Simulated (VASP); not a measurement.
All values below come from revPBE GGA, VASP's PBE PAW potentials (set 64) (plane waves; VASP 6.6.1).

A VASP calculation is set up with these files.

INCAR:
```
# general
SYSTEM  = Ba atom
PREC    = Normal
ENCUT   = 520
LREAL   = .FALSE.   # projection in real space or not
LASPH   = .TRUE.   # aspherical one-centre terms
ISYM    = 0

# electronic loop
EDIFF   = 1E-6   # SCF stop (eV)
NELM    = 200
ALGO    = All
LMAXMIX = 4   # l cut-off of mixed one-centre charges

# smearing
ISMEAR  = 0   # Gaussian
SIGMA   = 0.01

# functional
GGA     = RE   # revPBE

# spin
ISPIN   = 2
MAGMOM  = 0
NUPDOWN = 0

# output
LWAVE   = .FALSE.
LCHARG  = .FALSE.
LORBIT  = 10
```

File KPOINTS:
```
Automatic mesh
0
Gamma
1 1 1
0 0 0
```

File POSCAR:
```
Ba atom
12.0
  1.0000000000   0.0000000000   0.0000000000
  0.0000000000   1.0416666667   0.0000000000
  0.0000000000   0.0000000000   1.0833333333
Ba
1
Cart
  0.0000000000   0.0000000000   0.0000000000
```

POTCAR, in this order: Ba_sv (PBE.64 set). Program: vasp_gam. Read from the step before: WAVECAR.

The resulting files:

File OSZICAR:
```
       N       E                     dE             d eps       ncg     rms           ort
SDA:   1    -0.406359899796E-01   -0.40636E-01    0.00000E+00     9   0.574E-02   0.000E+00
CGA:   2    -0.426341369299E-01   -0.19981E-02   -0.20033E-02     9   0.263E-02  -0.348E-04
CGA:   3    -0.431291831410E-01   -0.49505E-03   -0.49616E-03     9   0.468E-03   0.455E-04
CGA:   4    -0.432117107664E-01   -0.82528E-04   -0.82993E-04     9   0.161E-03   0.122E-04
CGA:   5    -0.432623355994E-01   -0.50625E-04   -0.50266E-04     9   0.862E-04   0.374E-05
CGA:   6    -0.432859467799E-01   -0.23611E-04   -0.23570E-04     9   0.373E-04   0.838E-06
CGA:   7    -0.432953549482E-01   -0.94082E-05   -0.93593E-05     9   0.112E-04   0.192E-05
CGA:   8    -0.432981822297E-01   -0.28273E-05   -0.28009E-05     9   0.363E-05   0.201E-05
SDA:   9    -0.432992430493E-01   -0.10608E-05   -0.10435E-05     9   0.136E-05   0.100E-05
CGA:  10    -0.432997035413E-01   -0.46049E-06   -0.48116E-06     9   0.750E-06  -0.169E-06
   1 F= -.43299704E-01 E0= -.43299704E-01  d E =-.986272E-20  mag=    -0.0000
```

OUTCAR:
```
------------------------ aborting loop because EDIFF is reached ----------------------------------------
  FORCE on cell =-STRESS in cart. coord.  units (eV):
  Direction    XX          YY          ZZ          XY          YZ          ZX
  --------------------------------------------------------------------------------------
  Total       -0.0664348     -0.0453566     -0.0295278     -0.0000002     -0.0000002      0.0000012
  in kB       -0.0545848     -0.0372663     -0.0242609     -0.0000001     -0.0000002      0.0000010
  external PRESSURE =      -0.0387040 kB  Pullay stress =       0.0000000 kB
  volume of cell :     1950.00
      direct lattice vectors                 reciprocal lattice vectors
    12.000000000  0.000000000  0.000000000     0.083333333  0.000000000  0.000000000
     0.000000000 12.500000000  0.000000000     0.000000000  0.080000000  0.000000000
     0.000000000  0.000000000 13.000000000     0.000000000  0.000000000  0.076923077
 POSITION                                       TOTAL-FORCE (eV/Angst)
 -----------------------------------------------------------------------------------
      0.00000      0.00000      0.00000        -0.000000     -0.000000      0.000000
 -----------------------------------------------------------------------------------
    total drift:                               -0.000000     -0.000000      0.000000
  FREE ENERGIE OF THE ION-ELECTRON SYSTEM (eV)
  ---------------------------------------------------
  free  energy   TOTEN  =        -0.0432997035 eV

  energy  without entropy=       -0.0432997035  energy(sigma->0) =       -0.04329970

 total charge

# of ion       s       p       d       tot
------------------------------------------
    1        2.165   5.573   0.000   7.738

 magnetization (x)

# of ion       s       p       d       tot
------------------------------------------
    1        0.000  -0.000  -0.000   0.000
```
(Selected blocks of OUTCAR.)

**OUTCAR**
```
 val. band max:       -2.9904424971   @ k =   0.0000   0.0000   0.0000

 cond. band min:      -1.7891440315   @ k =   0.0000   0.0000   0.0000


 Fermi energy:        -2.9259435303

 spin component 1

 k-point     1 :       0.0000    0.0000    0.0000
  band No.  band energies     occupation
      1     -33.4821      1.00000
      2     -18.5516      1.00000
      3     -18.5512      1.00000
      4     -18.5506      1.00000
      5      -2.9904      1.00000
      6      -1.7891      0.00000
      7      -1.7864      0.00000
      8      -1.7814      0.00000
      9      -1.7800      0.00000

 Fermi energy:        -2.9259435303

 spin component 2

 k-point     1 :       0.0000    0.0000    0.0000
  band No.  band energies     occupation
      1     -33.4821      1.00000
      2     -18.5516      1.00000
      3     -18.5512      1.00000
      4     -18.5506      1.00000
      5      -2.9904      1.00000
      6      -1.7889      0.00000
      7      -1.7875      0.00000
      8      -1.7810      0.00000
      9      -1.7804      0.00000
```

The atom is in its closed-shell 6s² singlet ground state. Unless said otherwise, spin-orbit coupling is left out, though it shifts the bands of the heavy elements here.

The cell is a free atom in a box.
